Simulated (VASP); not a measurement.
Computed with PBE GGA, VASP's PBE PAW potentials (set 64) (plane waves; VASP).

The input files of a VASP run:

File KPOINTS:
```
K-points
0
G
  7 7 7
```

**INCAR**
```
SYSTEM=Sb
PREC=Accurate; ENCUT=300; LREAL=.False.
LASPH=.True.
EDIFF=1E-6; NELM=100; ALGO=Normal
LMAXMIX=4
ISMEAR=-1; SIGMA=0.1
GGA=PE
ISIF=2
LWAVE=.False.; LCHARG=.False.
```

### POSCAR
```
Sb
1
    3.9573420000    -2.1550000000     0.0000000000
    3.9573420000     2.1550000000     0.0000000000
    2.7838200000     0.0000000000     3.5432930000
Sb
2
Direct
  0.2335000000   0.2335000000   0.2335000000
  0.7665000000   0.7665000000   0.7665000000
```

POTCAR, in this order: Sb (PBE.64 set). Program: vasp_std.

Output of the run:

File OSZICAR:
```
       N       E                     dE             d eps       ncg     rms          rms(c)
DAV:   1     0.258307476044E+02    0.25831E+02   -0.27414E+03   792   0.565E+02
DAV:   2    -0.715703784684E+01   -0.32988E+02   -0.32027E+02  1155   0.101E+02
DAV:   3    -0.826326500793E+01   -0.11062E+01   -0.10711E+01   928   0.228E+01
DAV:   4    -0.827380494423E+01   -0.10540E-01   -0.10536E-01   960   0.235E+00
DAV:   5    -0.827387932892E+01   -0.74385E-04   -0.74384E-04   936   0.201E-01    0.302E+00
DAV:   6    -0.827273970691E+01    0.11396E-02   -0.23223E-03   888   0.416E-01    0.183E+00
DAV:   7    -0.827220932940E+01    0.53038E-03   -0.58959E-03   836   0.649E-01    0.791E-02
DAV:   8    -0.827232340234E+01   -0.11407E-03   -0.15169E-04   862   0.930E-02    0.203E-02
DAV:   9    -0.827234962395E+01   -0.26222E-04   -0.36403E-05   850   0.455E-02    0.544E-03
DAV:  10    -0.827235038444E+01   -0.76049E-06   -0.28551E-06   892   0.114E-02
   1 F= -.82723504E+01 E0= -.82683182E+01  d E =-.806446E-02
```

OUTCAR:
```
------------------------ aborting loop because EDIFF is reached ----------------------------------------
  FORCE on cell =-STRESS in cart. coord.  units (eV):
  Direction    XX          YY          ZZ          XY          YZ          ZX
  --------------------------------------------------------------------------------------
  Total        0.9129859      1.1128679      1.0909430      0.0000000     -0.0000000     -0.0662002
  in kB       24.2039760     29.5030074     28.9217610      0.0000000     -0.0000000     -1.7550198
  external PRESSURE =      27.5429148 kB  Pullay stress =       0.0000000 kB
  volume of cell :       60.43
      direct lattice vectors                 reciprocal lattice vectors
     3.957342000 -2.155000000  0.000000000     0.126347432 -0.232018561 -0.099265996
     3.957342000  2.155000000  0.000000000     0.126347432  0.232018561 -0.099265996
     2.783820000  0.000000000  3.543293000     0.000000000  0.000000000  0.282223344
 POSITION                                       TOTAL-FORCE (eV/Angst)
 -----------------------------------------------------------------------------------
      2.49810      0.00000      0.82736         0.197175      0.000000      0.065303
      8.20040      0.00000      2.71593        -0.197175      0.000000     -0.065303
 -----------------------------------------------------------------------------------
    total drift:                               -0.000000     -0.000000     -0.000000
  FREE ENERGIE OF THE ION-ELECTRON SYSTEM (eV)
  ---------------------------------------------------
  free  energy   TOTEN  =        -8.2723503844 eV

  energy  without entropy=       -8.2642859245  energy(sigma->0) =       -8.26831815
```
(Selected blocks of OUTCAR.)

The structure is a typed Sb crystal (R-3m). The cell was not relaxed at this level.
